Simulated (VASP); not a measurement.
# LiH in VASP: how settings move the PBE single point

Aim: see what changed inputs do to the PBE single point of LiH in the CsCl-type structure, strained and with displaced atoms. This is a trial cell built on a prototype, not taken from a measured structure, and it needn't be the compound's ground state.

The runs shown are made with VASP 6.6.1. PAW datasets, plane waves. (Calculated; spin-unpolarised; the phase may be known or hypothetical.)

## (1) Starting point

 Some of the altered inputs switch spin polarisation on.

Space group P1 (No. 1), triclinic; conventional cell a = 2.437 Å, b = 2.471 Å, c = 2.537 Å, α = 89.9°, β = 89.8°, γ = 88.2°, 7.63 Å³ an atom. Near Li stand 8 H at 2.05–2.27 Å; near H stand 8 Li at 2.05–2.27 Å.

Structure file:

```
CELL_PARAMETERS angstrom
2.47060 -0.03830 0.00320
-0.03830 2.43670 -0.00350
0.00320 -0.00350 2.53670
ATOMIC_POSITIONS crystal
Li 0.98290 0.98340 0.98310
H 0.54240 0.47470 0.47870
```

## (2) The reference run

INCAR reads:

```
ENCUT = 520.000000
SIGMA = 0.020000
EDIFF = 1.00e-07
GGA = PE
PREC = Accurate
IBRION = -1
ISIF = 2
ISMEAR = -1
NBANDS = 9
NELM = 120
NSW = 0
LASPH = .TRUE.
LCHARG = .FALSE.
LWAVE = .FALSE.
LREAL = .FALSE.
```

KPOINTS reads:

```
KPOINTS created by Atomic Simulation Environment
0
Gamma
8 8 8
0 0 0
```

POSCAR reads:

```
Li H
 1.0000000000000000
     2.4706000000000001   -0.0383000000000000    0.0032000000000000
    -0.0383000000000000    2.4367000000000001   -0.0035000000000000
     0.0032000000000000   -0.0035000000000000    2.5367000000000002
 Li  H
   1   1
Cartesian
  2.3938344400000005  2.3551648600000004  2.4935331500000002
  1.3234042700000002  1.1342521200000000  1.2143925200000001
```

Potentials: the recommended PBE PAW datasets, 4 valence electrons.

Run with:

```sh
$ mpirun -np 1 vasp_std
```

The closing lines of the self-consistent loop in OSZICAR:

```text
DAV:   9    -0.564663072201E+01    0.71189E-04   -0.28543E-04  6349   0.582E-02    0.699E-03
DAV:  10    -0.564663082748E+01   -0.10547E-06   -0.74557E-06  5267   0.207E-02    0.267E-03
DAV:  11    -0.564663083543E+01   -0.79525E-08   -0.14622E-07  6546   0.245E-03
   1 F= -.56466308E+01 E0= -.56466308E+01  d E =-.451404E-08
```

Wall time 13 s (1 MPI rank of Intel Xeon Platinum 8488C, shared host); peak memory 0.14 GiB.

It gives: energy (σ→0) -5.6466 eV, pressure 1.37 GPa, gap on the mesh 0.52 eV.

## (3) Try 1

INCAR reads:

```
ENCUT = 520.000000
EDIFF = 1.00e-07
GGA = PE
IBRION = -1
ISIF = 2
NBANDS = 9
NSW = 0
LASPH = .TRUE.
LCHARG = .FALSE.
LWAVE = .FALSE.
LREAL = .FALSE.
ISMEAR = 1
SIGMA = 0.1
PREC = Single
NELECT = 4.5
NELM = 52
```

KPOINTS is that of step 2.

POSCAR is that of step 2.

Run with:

```sh
$ mpirun -np 1 vasp_std
```

Printed to the terminal (iteration lines stand in OSZICAR):

```text
POSCAR found type information on POSCAR LiH
 POSCAR found :  2 types and       2 ions
 LDA part: xc-table for (Slater+PW92), standard interpolation
 POSCAR, INCAR and KPOINTS ok, starting setup
 FFT: planning ... GRIDC
 FFT: planning ... GRID_SOFT
 FFT: planning ... GRID
 WAVECAR not read
 entering main loop
 the old and the new charge density differ
    0.286E+00
```

OSZICAR:

```text
N       E                     dE             d eps       ncg     rms          rms(c)
DAV:   1     0.200760307138E+01    0.20076E+01   -0.15990E+03  4760   0.436E+02
DAV:   2    -0.339016455485E+01   -0.53978E+01   -0.51394E+01  6625   0.606E+01
DAV:   3    -0.347534979438E+01   -0.85185E-01   -0.84454E-01  5463   0.640E+00
DAV:   4    -0.347605665826E+01   -0.70686E-03   -0.71004E-03  6227   0.432E-01
DAV:   5    -0.347606136274E+01   -0.47045E-05   -0.47068E-05  5471   0.248E-02    0.286E+00
DAV:   6    -0.338146769167E+01    0.94594E-01   -0.40924E-01  5121   0.180E+00    0.108E+00
DAV:   7    -0.334026688596E+01    0.41201E-01   -0.12218E-01  5533   0.118E+00    0.311E-01
DAV:   8    -0.334168452359E+01   -0.14176E-02   -0.11007E-02  5193   0.507E-01    0.147E-01
DAV:   9    -0.334150359056E+01    0.18093E-03   -0.11889E-03  5068   0.143E-01    0.134E-02
DAV:  10    -0.334150283421E+01    0.75635E-06   -0.25326E-05  5873   0.429E-02    0.490E-03
DAV:  11    -0.334150259020E+01    0.24401E-06   -0.14955E-06  5842   0.610E-03    0.968E-04
DAV:  12    -0.334150252197E+01    0.68232E-07   -0.13130E-07  4988   0.281E-03
   1 F= -.33415025E+01 E0= -.33414260E+01  d E =-.229563E-03
```

OUTCAR, selected sections:

```text
k-points           NKPTS =    260   k-points in BZ     NKDIM =    260   number of bands    NBANDS=      9

   NELECT =       4.5000    total number of electrons

   dimension x,y,z NGX =    18 NGY =   18 NGZ =   20
   dimension x,y,z NGXF=    18 NGYF=   18 NGZF=   20

  energy-cutoff  :      520.00
  volume of cell :       15.27
      direct lattice vectors                 reciprocal lattice vectors
     2.470600000 -0.038300000  0.003200000     0.404859266  0.006362849 -0.000501943
    -0.038300000  2.436700000 -0.003500000     0.006362849  0.410491916  0.000558348
     0.003200000 -0.003500000  2.536700000    -0.000501943  0.000558348  0.394214357

 k-points in reciprocal lattice and weights: KPOINTS created by Atomic Simulation Env
   0.00000000  0.00000000  0.00000000       0.002
   0.12500000  0.00000000  0.00000000       0.004
   0.25000000  0.00000000  0.00000000       0.004
   0.37500000 -0.00000000  0.00000000       0.004
   0.50000000  0.00000000  0.00000000       0.002
   0.00000000  0.12500000  0.00000000       0.004
   0.12500000  0.12500000  0.00000000       0.004
   0.25000000  0.12500000  0.00000000       0.004
[... 252 more k-points ...]

 E-fermi :   4.7325

 k-point     1 :       0.0000    0.0000    0.0000
  band No.  band energies     occupation
      1     -44.2989      2.00000
      2      -6.0025      2.00000
      3      14.1582      0.00000
      4      14.4541      0.00000
      5      15.8955      0.00000
      6      16.6367      0.00000
      7      17.8331      0.00000
      8      18.6063      0.00000
      9      34.7734      0.00000

 k-point     2 :       0.1250    0.0000    0.0000
  band No.  band energies     occupation
      1     -44.2894      2.00000
      2      -5.7582      2.00000
      3      11.3674      0.00000
      4      14.5331      0.00000
      5      15.8283      0.00000
      6      16.3243      0.00000
      7      18.5962      0.00000
      8      22.5674      0.00000
      9      32.3972      0.00000

 k-point     3 :       0.2500    0.0000    0.0000
  band No.  band energies     occupation
      1     -44.2665      2.00000
      2      -5.0711      2.00000
      3       7.5337      0.00000
      4      15.3454      0.00000
      5      15.6290      0.00000
      6      17.3300      0.00000
      7      19.6761      0.00000
      8      28.0711      0.00000
      9      28.3612      0.00000

 k-point     4 :       0.3750   -0.0000    0.0000
  band No.  band energies     occupation
      1     -44.2435      2.00000
      2      -4.1527      2.00000
      3       4.6764      1.80425
      4      14.8854      0.00000
      5      17.2896      0.00000
      6      18.9431      0.00000
      7      21.5066      0.00000
      8      24.2702      0.00000
      9      25.8523      0.00000

 k-point     5 :       0.5000    0.0000    0.0000
  band No.  band energies     occupation
      1     -44.2339      2.00000
      2      -3.6397      2.00000
      3       3.5150      2.00000
      4      14.6867      0.00000
      5      18.6481      0.00000
      6      20.2359      0.00000
      7      22.1858      0.00000
      8      23.1117      0.00000
      9      24.3172      0.00000

[... the tables of k-points 6 to 260 left out ...]

  Total        3.3272973      3.2955160      3.6665756     -0.1175156     -0.0252190      0.0209687
  in kB      349.1692238    345.8340728    384.7733650    -12.3321790     -2.6465043      2.2004689
  external PRESSURE =     359.9255539 kB  Pullay stress =       0.0000000 kB

 POSITION                                       TOTAL-FORCE (eV/Angst)
 -----------------------------------------------------------------------------------
      2.39383      2.35516      2.49353        -0.133698      0.017451      0.014168
      1.32340      1.13425      1.21439         0.133698     -0.017451     -0.014168
 -----------------------------------------------------------------------------------
    total drift:                               -0.005771     -0.008060      0.001557

  FREE ENERGIE OF THE ION-ELECTRON SYSTEM (eV)
  ---------------------------------------------------
  free  energy   TOTEN  =        -3.3415025220 eV

  energy  without entropy=       -3.3412729585  energy(sigma->0) =       -3.34142600
```

It took 14 s on 1 MPI rank of Intel Xeon Platinum 8488C, shared host; peak memory 0.13 GiB.

Changed: ISMEAR = 1, SIGMA = 0.1, PREC = Single, NELECT = 4.5, NELM = 52. VASP runs to the end. Its total energy is on another scale than the reference's; the pressure goes from 1.4 to 36.0 GPa. The pressure of a charged cell depends on the background and is no physical response. The cell is charged, with a uniform background to balance it.

## (4) Try 2

INCAR, as its differences from that of step 2:

```diff
@@ -15 +15,3 @@
 LREAL = .FALSE.
+ISPIN = 2
+MAGMOM = 2 2
```

KPOINTS is that of step 2.

POSCAR is that of step 2.

Run with:

```sh
$ mpirun -np 1 vasp_std
```

Printed to the terminal (iteration lines stand in OSZICAR):

```text
POSCAR found type information on POSCAR LiH
 POSCAR found :  2 types and       2 ions
 LDA part: xc-table for (Slater+PW92), standard interpolation
 POSCAR, INCAR and KPOINTS ok, starting setup
 FFT: planning ... GRIDC
 FFT: planning ... GRID_SOFT
 FFT: planning ... GRID
 WAVECAR not read
 entering main loop
```

OSZICAR:

```text
N       E                     dE             d eps       ncg     rms          rms(c)
DAV:   1     0.190722061694E+02    0.19072E+02   -0.15856E+03  9576   0.385E+02
DAV:   2     0.138456794029E+02   -0.52265E+01   -0.49625E+01 13243   0.558E+01
DAV:   3     0.137462002439E+02   -0.99479E-01   -0.99136E-01 11090   0.636E+00
DAV:   4     0.137451015905E+02   -0.10987E-02   -0.10969E-02 12555   0.490E-01
DAV:   5     0.137450971044E+02   -0.44861E-05   -0.44860E-05 11240   0.269E-02    0.181E+01
DAV:   6    -0.431473585198E+01   -0.18060E+02   -0.44861E+00 10320   0.816E+00    0.853E+00
DAV:   7    -0.575480655641E+01   -0.14401E+01   -0.11037E+00 10428   0.616E+00    0.250E+00
DAV:   8    -0.565442007354E+01    0.10039E+00   -0.10429E-01 10922   0.202E+00    0.196E+00
DAV:   9    -0.563219070648E+01    0.22229E-01   -0.19685E-01 10379   0.185E+00    0.414E-01
DAV:  10    -0.564562142253E+01   -0.13431E-01   -0.13341E-02 10009   0.907E-01    0.167E-01
DAV:  11    -0.564576845935E+01   -0.14704E-03   -0.31779E-03 10964   0.388E-01    0.983E-02
DAV:  12    -0.564658415857E+01   -0.81570E-03   -0.10080E-03  9814   0.201E-01    0.327E-02
DAV:  13    -0.564662876700E+01   -0.44608E-04   -0.17565E-04 10941   0.668E-02    0.106E-02
DAV:  14    -0.564663092471E+01   -0.21577E-05   -0.10968E-05 10117   0.193E-02    0.228E-03
DAV:  15    -0.564663059251E+01    0.33220E-06   -0.10780E-06 10501   0.778E-03    0.165E-03
DAV:  16    -0.564663087654E+01   -0.28403E-06   -0.19786E-07  9920   0.394E-03    0.504E-04
DAV:  17    -0.564663091919E+01   -0.42644E-07   -0.30546E-08  9800   0.162E-03
   1 F= -.56466309E+01 E0= -.56466309E+01  d E =-.450712E-08  mag=    -0.0000
```

OUTCAR, selected sections:

```text
k-points           NKPTS =    260   k-points in BZ     NKDIM =    260   number of bands    NBANDS=      9

   NELECT =       4.0000    total number of electrons

   dimension x,y,z NGX =    18 NGY =   18 NGZ =   20
   dimension x,y,z NGXF=    36 NGYF=   36 NGZF=   40

  energy-cutoff  :      520.00
  volume of cell :       15.27
      direct lattice vectors                 reciprocal lattice vectors
     2.470600000 -0.038300000  0.003200000     0.404859266  0.006362849 -0.000501943
    -0.038300000  2.436700000 -0.003500000     0.006362849  0.410491916  0.000558348
     0.003200000 -0.003500000  2.536700000    -0.000501943  0.000558348  0.394214357

 k-points in reciprocal lattice and weights: KPOINTS created by Atomic Simulation Env
   0.00000000  0.00000000  0.00000000       0.002
   0.12500000  0.00000000  0.00000000       0.004
   0.25000000  0.00000000  0.00000000       0.004
   0.37500000 -0.00000000  0.00000000       0.004
   0.50000000  0.00000000  0.00000000       0.002
   0.00000000  0.12500000  0.00000000       0.004
   0.12500000  0.12500000  0.00000000       0.004
   0.25000000  0.12500000  0.00000000       0.004
[... 252 more k-points ...]

 E-fermi :   3.9656

 k-point     1 :       0.0000    0.0000    0.0000
  band No.  band energies     occupation
      1     -44.4245      1.00000
      2      -5.2560      1.00000
      3      14.8830      0.00000
      4      15.2110      0.00000
      5      16.6005      0.00000
      6      17.3801      0.00000
      7      18.7480      0.00000
      8      19.5471      0.00000
      9      35.3025      0.00000

 k-point     2 :       0.1250    0.0000    0.0000
  band No.  band energies     occupation
      1     -44.4156      1.00000
      2      -5.0141      1.00000
      3      12.1749      0.00000
      4      15.2556      0.00000
      5      16.5910      0.00000
      6      17.0361      0.00000
      7      19.5311      0.00000
      8      23.4041      0.00000
      9      33.0552      0.00000

 k-point     3 :       0.2500    0.0000    0.0000
  band No.  band energies     occupation
      1     -44.3942      1.00000
      2      -4.3358      1.00000
      3       8.3716      0.00000
      4      16.0873      0.00000
      5      16.3490      0.00000
      6      18.0344      0.00000
      7      20.6189      0.00000
      8      28.7760      0.00000
      9      29.1441      0.00000

 k-point     4 :       0.3750   -0.0000    0.0000
  band No.  band energies     occupation
      1     -44.3728      1.00000
      2      -3.4356      1.00000
      3       5.5427      0.00000
      4      15.6082      0.00000
      5      18.0027      0.00000
      6      19.6375      0.00000
      7      22.4584      0.00000
      8      24.9949      0.00000
      9      26.5930      0.00000

 k-point     5 :       0.5000    0.0000    0.0000
  band No.  band energies     occupation
      1     -44.3638      1.00000
      2      -2.9380      1.00000
      3       4.4002      0.00000
      4      15.4022      0.00000
      5      19.3485      0.00000
      6      20.9043      0.00000
      7      22.9271      0.00000
      8      24.0562      0.00000
      9      25.1336      0.00000

[... the tables of k-points 6 to 260 left out ...]

  Total        0.2541861      0.4980039     -0.3594623     -0.0797715     -0.0058292     -0.0007260
  in kB       26.6744891     52.2609215    -37.7222627     -8.3712819     -0.6117254     -0.0761896
  external PRESSURE =      13.7377160 kB  Pullay stress =       0.0000000 kB

 POSITION                                       TOTAL-FORCE (eV/Angst)
 -----------------------------------------------------------------------------------
      2.39383      2.35516      2.49353         0.032244      0.011590     -0.003638
      1.32340      1.13425      1.21439        -0.032244     -0.011590      0.003638
 -----------------------------------------------------------------------------------
    total drift:                               -0.000330      0.000050     -0.000213

  FREE ENERGIE OF THE ION-ELECTRON SYSTEM (eV)
  ---------------------------------------------------
  free  energy   TOTEN  =        -5.6466309192 eV

  energy  without entropy=       -5.6466309147  energy(sigma->0) =       -5.64663092
```

Wall time 38 s (1 MPI rank of Intel Xeon Platinum 8488C, shared host); peak memory 0.16 GiB.

Changed: ISPIN = 2, MAGMOM = 2 2. The run ends normally. Against the reference the energy moves by less than 0.1 meV/atom. The run starts with moments and ends with 0.00 μB a cell: no net moment is left.

[end of part 1 of 2]
